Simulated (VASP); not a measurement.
These are r2SCAN meta-GGA, VASP's PBE PAW potentials (set 64) (plane waves; VASP) values and carry that method's errors.

VASP input:

### KPOINTS
```
kpoints
0
gamma
15 15 15
```

**POSCAR**
```
TiN
2.9981330
  0.0000000000   0.7071067228   0.7071067228
  0.7071067228   0.0000000000   0.7071067228
  0.7071067228   0.7071067228   0.0000000000
Ti N
1 1
Direct
  0.0000000000   0.0000000000   0.0000000000
  0.5000000000   0.5000000000   0.5000000000
```

INCAR:
```
SYSTEM=TiN
PREC=Accurate; ENCUT=520; LREAL=.FALSE.
LASPH=.TRUE.
EDIFF=1E-7; NELM=100; ALGO=Normal
LMAXMIX=4; LMIXTAU=.TRUE.
ISMEAR=1; SIGMA=0.1
METAGGA=R2SCAN
ISIF=2
LWAVE=.FALSE.; LCHARG=.FALSE.
```

POTCAR, in this order: Ti_sv N (PBE.64 set). Program: vasp_std.

Output

File OSZICAR:
```
       N       E                     dE             d eps       ncg     rms          rms(c)
DAV:   1     0.138156874516E+03    0.13816E+03   -0.90504E+03  2884   0.171E+03
DAV:   2    -0.219152864344E+02   -0.16007E+03   -0.15353E+03  3008   0.433E+02
DAV:   3    -0.352105218670E+02   -0.13295E+02   -0.12894E+02  3640   0.121E+02
DAV:   4    -0.358647852121E+02   -0.65426E+00   -0.64482E+00  3944   0.254E+01
DAV:   5    -0.358852557176E+02   -0.20471E-01   -0.20466E-01  3840   0.394E+00    0.193E+01
DAV:   6    -0.253967172782E+02    0.10489E+02   -0.26994E+01  3824   0.862E+01    0.451E+00
DAV:   7    -0.260469827746E+02   -0.65027E+00   -0.23878E+00  3396   0.212E+01    0.433E+00
DAV:   8    -0.259955158085E+02    0.51467E-01   -0.23297E-01  3276   0.620E+00    0.224E+00
DAV:   9    -0.259949125956E+02    0.60321E-03   -0.10992E-01  3444   0.362E+00    0.710E-01
DAV:  10    -0.260015886808E+02   -0.66761E-02   -0.63018E-02  2936   0.286E+00    0.301E-01
DAV:  11    -0.260139967730E+02   -0.12408E-01   -0.20510E-02  2980   0.175E+00    0.145E-01
DAV:  12    -0.260151617749E+02   -0.11650E-02   -0.76682E-03  4392   0.746E-01    0.121E-01
DAV:  13    -0.260149481960E+02    0.21358E-03   -0.20834E-04  3108   0.158E-01    0.908E-02
DAV:  14    -0.260149291070E+02    0.19089E-04   -0.24581E-04  3120   0.174E-01    0.346E-02
DAV:  15    -0.260148965268E+02    0.32580E-04   -0.33316E-05  4112   0.618E-02    0.107E-02
DAV:  16    -0.260149011580E+02   -0.46312E-05   -0.60976E-06  3852   0.231E-02    0.504E-03
DAV:  17    -0.260148935607E+02    0.75973E-05   -0.12855E-06  2976   0.181E-02    0.313E-03
DAV:  18    -0.260148952367E+02   -0.16759E-05   -0.78022E-07  3148   0.111E-02    0.106E-03
DAV:  19    -0.260148934319E+02    0.18047E-05   -0.87353E-08  1468   0.435E-03    0.573E-04
DAV:  20    -0.260148935742E+02   -0.14225E-06   -0.18187E-08  1456   0.162E-03    0.385E-04
DAV:  21    -0.260148941475E+02   -0.57331E-06   -0.30368E-09  1444   0.814E-04    0.247E-04
DAV:  22    -0.260148940949E+02    0.52616E-07   -0.17095E-09  1452   0.592E-04
   1 F= -.26014894E+02 E0= -.26014975E+02  d E =0.241776E-03
```

### OUTCAR
```
------------------------ aborting loop because EDIFF is reached ----------------------------------------
  FORCE on cell =-STRESS in cart. coord.  units (eV):
  Direction    XX          YY          ZZ          XY          YZ          ZX
  --------------------------------------------------------------------------------------
  Total       -0.0108153     -0.0108153     -0.0108153      0.0000000      0.0000000      0.0000000
  in kB       -0.9093090     -0.9093090     -0.9093090      0.0000000      0.0000000      0.0000000
  external PRESSURE =      -0.9093090 kB  Pullay stress =       0.0000000 kB
  volume of cell :       19.06
      direct lattice vectors                 reciprocal lattice vectors
     0.000000000  2.120000000  2.120000000    -0.235849057  0.235849057  0.235849057
     2.120000000  0.000000000  2.120000000     0.235849057 -0.235849057  0.235849057
     2.120000000  2.120000000  0.000000000     0.235849057  0.235849057 -0.235849057
 POSITION                                       TOTAL-FORCE (eV/Angst)
 -----------------------------------------------------------------------------------
      0.00000      0.00000      0.00000         0.000000      0.000000      0.000000
      2.12000      2.12000      2.12000        -0.000000     -0.000000     -0.000000
 -----------------------------------------------------------------------------------
    total drift:                                0.000000     -0.000000     -0.000000
  FREE ENERGIE OF THE ION-ELECTRON SYSTEM (eV)
  ---------------------------------------------------
  free  energy   TOTEN  =       -26.0148940949 eV

  energy  without entropy=      -26.0151358713  energy(sigma->0) =      -26.01497469
```
(Selected blocks of OUTCAR.)

File OUTCAR:
```
 val. band max:       11.6377361853   @ k =  -0.4667   0.2667   0.0667

 cond. band min:      11.6818959981   @ k =   0.1333   0.0000   0.0000


 Fermi energy:        11.6392710869

 k-point     1 :       0.0000    0.0000    0.0000
  band No.  band energies     occupation
      1     -48.7021      2.00000
      2     -23.6380      2.00000
      3     -23.6379      2.00000
      4     -23.6379      2.00000
      5      -6.5976      2.00000
      6       9.2849      2.00000
      7       9.2849      2.00000
      8       9.2849      2.00000
      9      11.0473      2.00000
     10      11.0473      2.00000
     11      11.0473      2.00000
     12      12.2498     -0.00000

 k-point     2 :       0.0667    0.0000    0.0000
  band No.  band energies     occupation
      1     -48.6978      2.00000
      2     -23.6681      2.00000
      3     -23.6403      2.00000
      4     -23.6403      2.00000
      5      -6.5103      2.00000
      6       8.7988      2.00000
      7       8.9201      2.00000
      8       8.9201      2.00000
      9      11.1750      2.00000
     10      11.1750      2.00000
     11      11.2878      2.00001
     12      12.6380     -0.00000

 k-point     3 :       0.1333    0.0000    0.0000
  band No.  band energies     occupation
      1     -48.6859      2.00000
      2     -23.7525      2.00000
      3     -23.6470      2.00000
      4     -23.6470      2.00000
      5      -6.2583      2.00000
      6       7.7774      2.00000
      7       8.1985      2.00000
      8       8.1985      2.00000
      9      11.4497      2.02206
     10      11.4497      2.02206
     11      11.6819      0.34611
     12      13.5224     -0.00000

 k-point     4 :       0.2000    0.0000    0.0000
  band No.  band energies     occupation
      1     -48.6682      2.00000
      2     -23.8748      2.00000
      3     -23.6568      2.00000
      4     -23.6568      2.00000
      5      -5.8703      2.00000
      6       6.6057      2.00000
...
```

The compound is TiN in the rock salt structure. The cell was not relaxed at this level. The electron count is odd and the run is not spin-polarised, which forces a metal.
